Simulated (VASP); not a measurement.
OSZICAR of a VASP run on PtTe2 (1T layered):

### OSZICAR
```
       N       E                     dE             d eps       ncg     rms          rms(c)
DAV:   1     0.110155723471E+03    0.11016E+03   -0.94399E+03  1876   0.125E+03
DAV:   2    -0.928310976027E+01   -0.11944E+03   -0.11660E+03  2400   0.218E+02
DAV:   3    -0.138132698207E+02   -0.45302E+01   -0.44556E+01  2273   0.451E+01
DAV:   4    -0.138723928062E+02   -0.59123E-01   -0.59098E-01  2410   0.558E+00
DAV:   5    -0.138734261401E+02   -0.10333E-02   -0.10333E-02  2315   0.650E-01    0.134E+01
DAV:   6    -0.136378274421E+02    0.23560E+00   -0.22878E+00  1895   0.139E+01    0.888E+00
DAV:   7    -0.135401539177E+02    0.97674E-01   -0.59318E-01  1916   0.779E+00    0.384E+00
DAV:   8    -0.135173559013E+02    0.22798E-01   -0.69903E-02  1965   0.233E+00    0.945E-01
DAV:   9    -0.135154908540E+02    0.18650E-02   -0.93438E-03  2161   0.889E-01    0.438E-01
DAV:  10    -0.135155557145E+02   -0.64860E-04   -0.13539E-03  2155   0.260E-01    0.835E-02
DAV:  11    -0.135155330914E+02    0.22623E-04   -0.23566E-04  2175   0.130E-01    0.453E-02
DAV:  12    -0.135155377457E+02   -0.46542E-05   -0.14089E-05  2091   0.275E-02    0.399E-02
DAV:  13    -0.135155362420E+02    0.15037E-05   -0.49480E-06  2105   0.169E-02    0.686E-03
DAV:  14    -0.135155358596E+02    0.38238E-06   -0.20158E-06  2210   0.118E-02    0.899E-04
DAV:  15    -0.135155359371E+02   -0.77506E-07   -0.85772E-08  1238   0.216E-03
   1 F= -.15324687E+02 E0= -.15324958E+02  d E =-.153247E+02
       N       E                     dE             d eps       ncg     rms          rms(c)
DAV:   1    -0.135158768883E+02   -0.34103E-03   -0.13016E-02  1895   0.800E-01    0.103E-01
DAV:   2    -0.135157792201E+02    0.97668E-04   -0.43009E-04  2147   0.156E-01    0.462E-02
DAV:   3    -0.135157561410E+02    0.23079E-04   -0.43339E-05  2196   0.542E-02    0.242E-02
DAV:   4    -0.135157494848E+02    0.66562E-05   -0.18756E-05  2140   0.336E-02    0.152E-02
DAV:   5    -0.135157493643E+02    0.12043E-06   -0.28210E-06  1965   0.145E-02    0.318E-03
DAV:   6    -0.135157494875E+02   -0.12321E-06   -0.20608E-07  1302   0.350E-03    0.136E-03
DAV:   7    -0.135157495116E+02   -0.24030E-07   -0.20843E-08   993   0.120E-03
   2 F= -.15324802E+02 E0= -.15325075E+02  d E =-.114359E-03
       N       E                     dE             d eps       ncg     rms          rms(c)
DAV:   1    -0.135160112671E+02   -0.26178E-03   -0.13810E-02  1888   0.823E-01    0.107E-01
DAV:   2    -0.135159072945E+02    0.10397E-03   -0.45798E-04  2133   0.161E-01    0.478E-02
DAV:   3    -0.135158828135E+02    0.24481E-04   -0.45941E-05  2210   0.558E-02    0.250E-02
DAV:   4    -0.135158757222E+02    0.70912E-05   -0.19903E-05  2133   0.346E-02    0.157E-02
DAV:   5    -0.135158756001E+02    0.12217E-06   -0.29741E-06  1979   0.148E-02    0.328E-03
DAV:   6    -0.135158757300E+02   -0.12991E-06   -0.21694E-07  1339   0.358E-03    0.141E-03
DAV:   7    -0.135158757534E+02   -0.23442E-07   -0.21226E-08  1000   0.121E-03
   3 F= -.15324854E+02 E0= -.15325129E+02  d E =-.166313E-03
```

Which electronic solver shows in the log?

It is blocked Davidson (ALGO = Normal, or the opening steps of other solvers). The INCAR had ALGO = Normal.

Can the final energy be trusted as converged?

The run converged. It stopped with EDIFF = 1E-7, NELM = 100, NSW = 30 and EDIFFG = -0.01 after 3 ionic steps (PBE GGA with D4 dispersion, plane waves, VASP's PBE PAW potentials (set 64)).

The compound is PtTe2 in the 1T layered structure. This run relaxes the atoms and the cell's shape at fixed volume (ISIF = 4), so its final energy belongs to that volume. Symmetry was kept, so distortions that lower it aren't found.
